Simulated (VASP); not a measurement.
YN (rock salt) is relaxed at rising pressure, each step from the one before. Symmetry mostly holds the structure type, and other phases were not tried. The mesh follows the cell, and a change of mesh leaves a small step in the series.

Here is the system:

Space group Fm-3m (No. 225); a = 4.822 Å, b = 4.822 Å, c = 4.822 Å, α = 90.00°, β = 90.00°, γ = 90.00°

```tsv
atom	site	symmetry	x	y	z
Y	4a	m-3m	0.0000	0.0000	0.0000
N	4b	m-3m	0.5000	0.5000	0.5000
```
(The calculation used a cell of 2 atoms; values per cell refer to that cell.)

All values below come from LDA (Ceperley-Alder, Perdew-Zunger), VASP's LDA PAW potentials (set 64) (plane waves; VASP 6.6.1). Numerical set-up: 620 eV cut-off, 13×13×13 Γ-centred mesh, first-order Methfessel-Paxton smearing of 0.10 eV, potentials Y_sv N.

| P (GPa) | V (Å³/atom) | H − H(0) (eV/atom) | space group | k-mesh |
|---|---|---|---|---|
| 0 | 14.02 | 0.000 | Fm-3m | 13×13×13 |
| 5 | 13.65 | 0.432 | Fm-3m | 13×13×13 |
| 10 | 13.33 | 0.853 | Fm-3m | 13×13×13 |
| 20 | 12.78 | 1.667 | Fm-3m | 13×13×13 |
| 30 | 12.33 | 2.451 | Fm-3m | 14×14×14 |
| 45 | 11.78 | 3.580 | Fm-3m | 14×14×14 |

Pressures at which the relaxation failed are left out.

The compound is YN in the rock salt structure.
